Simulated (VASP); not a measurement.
```xyz
2
Lattice="2.8233 0.0000 0.0000 0.0000 2.8233 0.0000 0.0000 0.0000 4.0598" Properties=species:S:1:pos:R:3 pbc="T T T"
Ti     0.0000     0.0000     0.0000
Al     1.5617     1.4117     2.0299
```

These are PBE GGA, VASP's PBE PAW potentials (set 64) (plane waves; VASP 6.6.1) values and carry that method's errors. Run with 480 eV cut-off, 12×12×8 Γ-centred mesh, first-order Methfessel-Paxton smearing of 0.10 eV, potentials Ti_sv Al.

Q: Which forces act on the atoms, in eV/Å?

A: 
```json
[
 {"atom": "Ti1", "Fx": "0.667", "Fy": "0.000", "Fz": "0.000"},
 {"atom": "Al2", "Fx": "-0.667", "Fy": "0.000", "Fz": "0.000"}
]
```

Q: Give the stress tensor in GPa (positive for a compressed cell).

A: 
```
0.31  0.00  0.00
0.00  0.74  0.00
0.00  0.00  1.42
```
The pressure is its mean diagonal, 0.82 GPa.

The compound is TiAl in the L1_0 structure. This cell was strained or had an atom moved on purpose. The electron count is odd and the run is not spin-polarised, which forces a metal.
